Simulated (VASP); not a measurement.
These are PBE GGA, VASP's PBE PAW potentials (set 64) (plane waves; VASP) values and carry that method's errors.

VASP ran on this input.

### INCAR
```
ALGO=Normal
EDIFF=1E-6
ENCUT=400
GGA=PE
ISIF=2
ISMEAR=1
LASPH=T
LCHARG=F
LMAXMIX=4
LREAL=F
LWAVE=F
NELM=100
PREC=Accurate
SIGMA=0.1
SYSTEM=Sb
```

### POSCAR
```
Sb
1
    3.9573420000    -2.1550000000     0.0000000000
    3.9573420000     2.1550000000     0.0000000000
    2.7838200000     0.0000000000     3.5432930000
Sb
2
Direct
  0.2335000000   0.2335000000   0.2335000000
  0.7665000000   0.7665000000   0.7665000000
```

### KPOINTS
```
kpoints
0
G
 8 8 8
0 0 0
```

POTCAR, in this order: Sb (PBE.64 set). Program: vasp_std.

The resulting files:

**OUTCAR**
```
 ion  position               nearest neighbor table
   1  0.233  0.233  0.233-   2 2.91   2 2.91   2 2.91   2 3.35   2 3.35   2 3.35
   2  0.767  0.767  0.767-   1 2.91   1 2.91   1 2.91   1 3.35   1 3.35   1 3.35
  LATTYP: Found a trigonal (rhomboedric) cell.
 ALAT       =     4.5060604418
 COS(alpha) =     0.5425636908
 Subroutine PRICEL returns:
 Original cell was already a primitive cell.
 Subroutine GETGRP returns: Found 12 space group operations
The static configuration has the point symmetry D_3d.
The dynamic configuration has the point symmetry D_3d.
 Subroutine INISYM returns: Found 12 space group operations
 Subroutine IBZKPT returns following result:
 Found     65 irreducible k-points:

 Following reciprocal coordinates:
            Coordinates               Weight
  0.000000  0.000000  0.000000      1.000000
  0.125000 -0.000000 -0.000000      6.000000
  0.250000 -0.000000 -0.000000      6.000000
  0.375000  0.000000  0.000000      6.000000
  0.500000 -0.000000 -0.000000      3.000000
  0.125000  0.125000 -0.000000      6.000000
  0.250000  0.125000 -0.000000     12.000000
  0.375000  0.125000 -0.000000     12.000000
...
```

File OSZICAR:
```
       N       E                     dE             d eps       ncg     rms          rms(c)
DAV:   1     0.321128344514E+02    0.32113E+02   -0.32004E+03  1170   0.711E+02
DAV:   2    -0.686820155297E+01   -0.38981E+02   -0.38027E+02  1616   0.112E+02
DAV:   3    -0.824720828948E+01   -0.13790E+01   -0.13670E+01  1466   0.262E+01
DAV:   4    -0.825824161005E+01   -0.11033E-01   -0.11025E-01  1389   0.267E+00
DAV:   5    -0.825833971885E+01   -0.98109E-04   -0.98108E-04  1409   0.264E-01    0.303E+00
DAV:   6    -0.825713186742E+01    0.12079E-02   -0.23330E-03  1301   0.421E-01    0.183E+00
DAV:   7    -0.825658115503E+01    0.55071E-03   -0.58990E-03  1212   0.656E-01    0.791E-02
DAV:   8    -0.825669653389E+01   -0.11538E-03   -0.15256E-04  1331   0.975E-02    0.221E-02
DAV:   9    -0.825672477173E+01   -0.28238E-04   -0.40064E-05  1249   0.478E-02    0.514E-03
DAV:  10    -0.825672558795E+01   -0.81622E-06   -0.29434E-06  1380   0.118E-02
   1 F= -.82567256E+01 E0= -.82566474E+01  d E =-.234600E-03
```

**OUTCAR**
```
------------------------ aborting loop because EDIFF is reached ----------------------------------------
  FORCE on cell =-STRESS in cart. coord.  units (eV):
  Direction    XX          YY          ZZ          XY          YZ          ZX
  --------------------------------------------------------------------------------------
  Total        0.8785848      1.1184594      1.0921477      0.0000000     -0.0000000     -0.0794456
  in kB       23.2919760     29.6512422     28.9536985      0.0000000     -0.0000000     -2.1061645
  external PRESSURE =      27.2989723 kB  Pullay stress =       0.0000000 kB
  volume of cell :       60.43
      direct lattice vectors                 reciprocal lattice vectors
     3.957342000 -2.155000000  0.000000000     0.126347432 -0.232018561 -0.099265996
     3.957342000  2.155000000  0.000000000     0.126347432  0.232018561 -0.099265996
     2.783820000  0.000000000  3.543293000     0.000000000  0.000000000  0.282223344
 POSITION                                       TOTAL-FORCE (eV/Angst)
 -----------------------------------------------------------------------------------
      2.49810      0.00000      0.82736         0.176792      0.000000      0.058553
      8.20040      0.00000      2.71593        -0.176792      0.000000     -0.058553
 -----------------------------------------------------------------------------------
    total drift:                               -0.000000      0.000000     -0.000000
  FREE ENERGIE OF THE ION-ELECTRON SYSTEM (eV)
  ---------------------------------------------------
  free  energy   TOTEN  =        -8.2567255879 eV

  energy  without entropy=       -8.2564909876  energy(sigma->0) =       -8.25664739
```
(Selected blocks of OUTCAR.)

OUTCAR:
```
 val. band max:        7.3709431769   @ k =   0.3750   0.1250   0.1250

 cond. band min:       7.4118936552   @ k =   0.5000   0.5000   0.5000


 Fermi energy:         7.3822174552

 k-point     1 :       0.0000    0.0000    0.0000
  band No.  band energies     occupation
      1      -5.4405      2.00000
      2       2.4841      2.00000
      3       5.2207      2.00000
      4       5.4769      2.00000
      5       5.4769      2.00000
      6       9.3437     -0.00000
      7       9.9754      0.00000
      8       9.9754      0.00000
      9      12.3618      0.00000

 k-point     2 :       0.1250   -0.0000   -0.0000
  band No.  band energies     occupation
      1      -5.2682      2.00000
      2       1.7526      2.00000
      3       5.2591      2.00000
      4       5.4364      2.00000
      5       5.7554      2.00000
      6       9.2375     -0.00000
      7       9.5410      0.00000
      8       9.5791      0.00000
      9      11.8341      0.00000

 k-point     3 :       0.2500   -0.0000   -0.0000
  band No.  band energies     occupation
      1      -4.7562      2.00000
      2       0.2882      2.00000
      3       5.2778      2.00000
      4       5.3653      2.00000
      5       6.2061      2.00000
      6       8.5347     -0.00000
      7       8.6603     -0.00000
      8       8.7442     -0.00000
      9      12.1928      0.00000

 k-point     4 :       0.3750    0.0000    0.0000
  band No.  band energies     occupation
      1      -3.9284      2.00000
      2      -1.2519      2.00000
      3       5.3330      2.00000
      4       5.3765      2.00000
      5       6.5799      2.00000
      6       7.6971     -0.00008
      7       7.8225     -0.00000
      8       8.0494     -0.00000
      9      13.3982      0.00000

 k-point     5 :       0.5000   -0.0000   -0.0000
  band No.  band energies     occupation
      1      -3.0840      2.00000
      2      -2.3520      2.00000
      3       5.3327      2.00000
...
```

Unless said otherwise, spin-orbit coupling is left out, though it shifts the bands of the heavy elements here.

The compound is Sb in the a7 structure. The cell was not relaxed at this level. Sb comes out as a semimetal, not a small-gap semiconductor: the sixth band is empty at Γ but filled at k-point 5. The printed "val. band max" and "cond. band min" are only the mesh levels just below and above the Fermi energy, not the edges of a gap.
